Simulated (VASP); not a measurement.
AlN (wurtzite) is relaxed at rising pressure, each step from the one before. Symmetry mostly holds the structure type, and other phases were not tried. The mesh follows the cell, and a change of mesh leaves a small step in the series.

```
AlN
1.0
    1.55665    -2.69620     0.00000
    1.55665     2.69620     0.00000
    0.00000     0.00000     4.98373
Al N
2 2
Direct
  0.66667   0.33333   0.50002
  0.33333   0.66667   0.00002
  0.66667   0.33333   0.88198
  0.33333   0.66667   0.38198
```

Calculation: PBEsol GGA, VASP's PBE PAW potentials (set 64) (plane waves; VASP). Settings: 620 eV cut-off, 8×8×5 Γ-centred mesh, Gaussian smearing of 0.050 eV, potentials Al N.

```
P (GPa)  V (Å³/atom)  H − H(0) (eV/atom)  space group  k-mesh
-------  -----------  ------------------  -----------  ------
0              10.46               0.000       P6_3mc   8×8×5
5                  …                   …       P6_3mc   8×8×5
10              9.99               0.638       P6_3mc   8×8×5
20                 …                   …       P6_3mc   8×8×5
30              9.29               1.840       P6_3mc   8×8×5
45              8.88               2.690       P6_3mc   9×9×5
```

**Question.** Some entries are withheld; supply them.

**Answer.** 
- 5, V (Å³/atom): 10.20
- 5, H − H(0) (eV/atom): 0.323
- 20, V (Å³/atom): 9.61
- 20, H − H(0) (eV/atom): 1.250

Pressures at which the relaxation failed are left out.

The compound is AlN in the wurtzite structure.
